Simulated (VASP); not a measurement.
These are PBE GGA with D3 dispersion (Becke-Johnson damping), VASP's PBE PAW potentials (set 64) (plane waves; VASP) values and carry that method's errors.

A VASP calculation is set up with these files.

**POSCAR**
```
WSe2 slab of WSe2/Ag
1
    5.6811260000     0.0000000000     0.0000000000
   -2.8405630000     4.9200000000     0.0000000000
    0.0000000000     0.0000000000    18.3436800000
W Se
3 6
Direct
  0.3333330000   0.0000000000   0.5000000000
  0.6666670000   0.6666670000   0.5000000000
  1.0000000000   0.3333330000   0.5000000000
  0.3333330000   0.3333330000   0.5911400000
  0.3333330000   0.3333330000   0.4088600000
  0.6666670000   0.0000000000   0.5911400000
  0.6666670000   0.0000000000   0.4088600000
  0.0000000000   0.6666670000   0.5911400000
  1.0000000000   0.6666670000   0.4088600000
```

INCAR:
```
SYSTEM = WSe2 slab of WSe2/Ag
PREC = Normal; ENCUT = 350; LREAL = Auto
LASPH = .TRUE.; SYMPREC = 1E-4
EDIFF = 1E-5; NELM = 100; NELMIN = 4
ALGO = Normal; LMAXMIX = 6
ISMEAR = 0; SIGMA = 0.05
GGA = PE; IVDW = 12
IBRION = 2; NSW = 70; ISIF = 2
EDIFFG = -0.03
LWAVE = .TRUE.; LCHARG = .FALSE.
DIPOL = 0.5 0.5 0.5
LDIPOL = .TRUE.; IDIPOL = 3
```

KPOINTS:
```
Automatic mesh
0
Gamma
5 5 1
0 0 0
```

POTCAR, in this order: W Se (PBE.64 set). Program: vasp_std.

Output

File OSZICAR:
```
       N       E                     dE             d eps       ncg     rms          rms(c)
DAV:   1     0.362865853834E+03    0.36287E+03   -0.15792E+04   320   0.942E+02
DAV:   2    -0.180926977837E+02   -0.38096E+03   -0.37491E+03   480   0.217E+02
DAV:   3    -0.666340686168E+02   -0.48541E+02   -0.48378E+02   392   0.896E+01
DAV:   4    -0.679810410104E+02   -0.13470E+01   -0.13442E+01   440   0.174E+01
DAV:   5    -0.680259975191E+02   -0.44957E-01   -0.44927E-01   480   0.267E+00    0.397E+01
DAV:   6    -0.656493337290E+02    0.23767E+01   -0.15527E+01   480   0.148E+01    0.162E+01
DAV:   7    -0.652457399693E+02    0.40359E+00   -0.75062E+00   456   0.113E+01    0.918E+00
DAV:   8    -0.649670662318E+02    0.27867E+00   -0.11727E+00   464   0.497E+00    0.106E+00
DAV:   9    -0.649637332417E+02    0.33330E-02   -0.14212E-01   480   0.158E+00    0.381E-01
DAV:  10    -0.649594058136E+02    0.43274E-02   -0.20079E-02   440   0.598E-01    0.302E-01
DAV:  11    -0.649588975106E+02    0.50830E-03   -0.27279E-03   456   0.244E-01    0.959E-02
DAV:  12    -0.649581677008E+02    0.72981E-03   -0.33596E-03   424   0.218E-01    0.373E-02
DAV:  13    -0.649584029803E+02   -0.23528E-03   -0.40209E-04   416   0.825E-02    0.418E-02
DAV:  14    -0.649586546839E+02   -0.25170E-03   -0.79083E-05   400   0.361E-02    0.151E-02
DAV:  15    -0.649587244166E+02   -0.69733E-04   -0.17567E-05   312   0.128E-02    0.116E-02
DAV:  16    -0.649588397952E+02   -0.11538E-03   -0.40167E-05   328   0.206E-02    0.113E-02
DAV:  17    -0.649589137435E+02   -0.73948E-04   -0.66046E-06   280   0.101E-02    0.127E-02
DAV:  18    -0.649589904964E+02   -0.76753E-04   -0.34928E-06   280   0.568E-03    0.255E-03
DAV:  19    -0.649590420715E+02   -0.51575E-04   -0.35996E-06   288   0.584E-03    0.225E-03
DAV:  20    -0.649590685133E+02   -0.26442E-04   -0.30985E-06   280   0.486E-03    0.158E-03
DAV:  21    -0.649590705210E+02   -0.20077E-05   -0.44285E-07   272   0.303E-03
   1 F= -.68020298E+02 E0= -.68020298E+02  d E =-.680203E+02
       N       E                     dE             d eps       ncg     rms          rms(c)
DAV:   1    -0.649714488854E+02   -0.12380E-01   -0.61994E-01   328   0.335E+00    0.402E-01
DAV:   2    -0.649743493120E+02   -0.29004E-02   -0.37671E-02   400   0.902E-01    0.466E-01
DAV:   3    -0.649743289898E+02    0.20322E-04   -0.67490E-04   472   0.126E-01    0.395E-01
DAV:   4    -0.649742497391E+02    0.79251E-04   -0.51257E-04   464   0.100E-01    0.127E-01
DAV:   5    -0.649742404585E+02    0.92806E-05   -0.11513E-04   448   0.473E-02    0.335E-02
DAV:   6    -0.649742402168E+02    0.24164E-06   -0.22596E-05   320   0.221E-02
   2 F= -.68028241E+02 E0= -.68028241E+02  d E =-.794365E-02
       N       E                     dE             d eps       ncg     rms          rms(c)
DAV:   1    -0.649757652113E+02   -0.15248E-02   -0.27104E-02   320   0.700E-01    0.765E-02
DAV:   2    -0.649759024628E+02   -0.13725E-03   -0.17331E-03   400   0.190E-01    0.867E-02
DAV:   3    -0.649758981844E+02    0.42783E-05   -0.30059E-05   328   0.288E-02    0.751E-02
DAV:   4    -0.649758908113E+02    0.73732E-05   -0.15942E-05   256   0.193E-02
   3 F= -.68028415E+02 E0= -.68028415E+02  d E =-.811725E-02
```

### OUTCAR
```
------------------------ aborting loop because EDIFF is reached ----------------------------------------
 Edisp (eV)   -3.05252
  FORCE on cell =-STRESS in cart. coord.  units (eV):
  Direction    XX          YY          ZZ          XY          YZ          ZX
  --------------------------------------------------------------------------------------
  Total      -0.12096    -0.12096    -0.34017     0.00000     0.00000     0.00000
  in kB      -0.37797    -0.37797    -1.06298     0.00000     0.00000     0.00000
  external pressure =       -0.61 kB  Pullay stress =        0.00 kB
  volume of cell :      512.73
      direct lattice vectors                 reciprocal lattice vectors
     5.681126000  0.000000000  0.000000000     0.176021444  0.101626016  0.000000000
    -2.840563000  4.920000000  0.000000000     0.000000000  0.203252033  0.000000000
     0.000000000  0.000000000 18.343680000     0.000000000  0.000000000  0.054514688
 POSITION                                       TOTAL-FORCE (eV/Angst)
 -----------------------------------------------------------------------------------
      1.89371      0.00000      9.17184         0.000000      0.000000     -0.000000
      1.89371      3.28000      9.17184        -0.000000      0.000000     -0.000000
     -0.94685      1.64000      9.17184        -0.000000     -0.000000     -0.000000
      0.94685      1.64000     10.85656        -0.000000     -0.000000      0.001002
      0.94685      1.64000      7.48712         0.000000     -0.000000     -0.001002
      3.78742      0.00000     10.85656        -0.000000      0.000000      0.001002
      3.78742      0.00000      7.48712         0.000000      0.000000     -0.001002
     -1.89371      3.28000     10.85656        -0.000000      0.000000      0.001002
     -1.89371      3.28000      7.48712        -0.000000      0.000000     -0.001002
 -----------------------------------------------------------------------------------
    total drift:                                0.000019      0.000032     -0.000002
  FREE ENERGIE OF THE ION-ELECTRON SYSTEM (eV)
  ---------------------------------------------------
  free  energy   TOTEN  =       -68.0284148310 eV

  energy  without entropy=      -68.0284148310  energy(sigma->0) =      -68.02841483

 reached required accuracy - stopping structural energy minimisation
```
(Selected blocks of OUTCAR.)

CONTCAR:
```
WSe2 slab of WSe2/Ag
   1.00000000000000
     5.6811259999999999    0.0000000000000000    0.0000000000000000
    -2.8405629999999999    4.9199999999999999    0.0000000000000000
     0.0000000000000000    0.0000000000000000   18.3436799999999991
  W               Se
     3     6
Direct
     0.3333330000000032    0.0000000000000000    0.5000000000000000
     0.6666669999999968    0.6666669999999968    0.5000000000000000
     0.0000000000000000    0.3333330000000032    0.5000000000000000
     0.3333330000000032    0.3333330000000032    0.5918420759773412
     0.3333330000000032    0.3333330000000032    0.4081579240226588
     0.6666669999999968    0.0000000000000000    0.5918420759773412
     0.6666669999999968    0.0000000000000000    0.4081579240226588
     0.0000000000000000    0.6666669999999968    0.5918420759773412
     0.0000000000000000    0.6666669999999968    0.4081579240226588
```

### OUTCAR
```
 val. band max:       -1.4808706017   @ k =   0.0000   0.0000   0.0000

 cond. band min:       0.1956392141   @ k =   0.0000   0.0000   0.0000


 Fermi energy:        -1.2304759488

 k-point     1 :       0.0000    0.0000    0.0000
  band No.  band energies     occupation
      1     -16.2988      2.00000
      2     -15.1031      2.00000
      3     -13.9945      2.00000
      4     -13.9945      2.00000
      5     -13.8694      2.00000
      6     -13.8694      2.00000
      7      -7.7244      2.00000
      8      -6.8917      2.00000
      9      -6.8917      2.00000
     10      -6.7668      2.00000
     11      -6.7668      2.00000
     12      -5.8809      2.00000
     13      -5.8808      2.00000
     14      -5.2221      2.00000
     15      -5.2221      2.00000
     16      -4.8275      2.00000
     17      -4.8275      2.00000
     18      -3.8775      2.00000
     19      -3.8775      2.00000
     20      -3.7748      2.00000
     21      -3.7748      2.00000
     22      -3.7435      2.00000
     23      -2.6383      2.00000
     24      -2.6383      2.00000
     25      -1.9263      2.00000
     26      -1.4809      2.00000
     27      -1.4809      2.00000
     28       0.1956      0.00000
     29       0.1956      0.00000
     30       1.2761      0.00000
     31       1.2762      0.00000
     32       1.5357      0.00000

 k-point     2 :       0.2000   -0.0000    0.0000
  band No.  band energies     occupation
      1     -16.1022      2.00000
      2     -14.9952      2.00000
      3     -14.2094      2.00000
      4     -14.1148      2.00000
      5     -13.9854      2.00000
      6     -13.9423      2.00000
      7      -7.4679      2.00000
      8      -7.3201      2.00000
      9      -7.0237      2.00000
     10      -6.7612      2.00000
     11      -6.6101      2.00000
     12      -5.5436      2.00000
     13      -5.4748      2.00000
     14      -4.9308      2.00000
     15      -4.9268      2.00000
     16      -4.8100      2.00000
...
```

Unless said otherwise, spin-orbit coupling is left out, though it shifts the bands of the heavy elements here.

The cell is a √3×√3 supercell of a single WSe2 layer (cut from the 2H crystal) with vacuum, and its lattice vectors were held fixed. In this supercell the K points of the primitive layer fold onto Γ, so the band edges listed at k = 0 are those of K, not of the primitive cell's Γ.
